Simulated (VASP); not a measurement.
```
CELL_PARAMETERS angstrom
      0.00000     2.75183     2.75183
      2.75183     0.00000     2.75183
      2.75183     2.75183     0.00000
ATOMIC_POSITIONS crystal
  Mg 0.00000 0.00000 0.00000
  Se 0.48183 0.51817 0.48183
```

These are PBE GGA, VASP's PBE PAW potentials (set 64) (plane waves; VASP) values and carry that method's errors. Numerical set-up: 480 eV cut-off, 8×8×8 Γ-centred mesh, Gaussian smearing of 0.050 eV, potentials Mg Se.

### Question
What does the run give for the energy per atom (σ→0), largest force?

### Answer

| Quantity | Result |
|---|---|
| energy per atom (σ→0) | -360.8 kJ/mol-atom |
| largest force | 0.221 eV/Å |

The absolute energy has meaning only against runs of the same code, potentials and settings.

The compound is MgSe in the rock salt structure. This cell was strained or had an atom moved on purpose.
